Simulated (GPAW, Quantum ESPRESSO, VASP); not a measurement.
Code comparison for CoTa₂ (I4/mcm, 6 atoms in the cell)

Self-consistent single point, at a second geometry (lattice scaled by 0.98). First geometry:

```
CoTa2
1.0
   -3.04214     3.04214     2.48276
    3.04214    -3.04214     2.48276
    3.04214     3.04214    -2.48276
Ta Co
4 2
Direct
  0.16135   0.66135   0.82270
  0.83865   0.33865   0.17730
  0.66135   0.83865   0.50000
  0.33865   0.16135   0.50000
  0.75000   0.75000   0.00000
  0.25000   0.25000   0.00000
```

Shared settings, as Quantum ESPRESSO writes them: occupations = smearing; smearing = fd; degauss = 0.0073499 Ry; K_POINTS = automatic 6 6 6 0 0 0. Potentials and cutoffs stand in the table.

```
code                                                              model  ΔF from the first geometry (meV/atom)  pressure (GPa)  largest force (eV/Å)  cutoff
----------------  -----------------------------------------------------  -------------------------------------  --------------  --------------------  ------
VASP                         PBEsol, VASP's PBE PAW potentials (set 64)                                   19.8           11.16                 0.149  300 eV
GPAW              PBEsol, GPAW PAW datasets PBEsol (made by gpaw-setup)                                   24.5           12.51                 0.174  800 eV
Quantum ESPRESSO           PBEsol, PSlibrary PAW (PBE) pseudopotentials                                   15.3           10.06                 0.160   50 Ry
```

For VASP (by 0.4 GPa) and Quantum ESPRESSO (by 0.6 GPa) the energy change implies a higher mean pressure, against the two pressures, than for the other programs: a sign of finite-basis (Pulay) stress.

On VASP's run: spin-orbit coupling is off. Spin polarisation is off.

The spread over the programs that give each value: ΔF from the first geometry within 9.2 meV/atom; pressure within 2.45 GPa; largest force within 0.025 eV/Å.

VASP's run is marked for a possible Pulay error in its stress at this cutoff; no cutoff test was made.

The starting cell comes from a database of computed structures (which also holds hypothetical and non-ambient phases and stackings), without a prior relaxation at this level. For this run, on top of that: lattice scaled by 0.98.

Left out of this page: unnamed code, CP2K, Elk, FLEUR and SIESTA (not drawn, or without a comparable value).
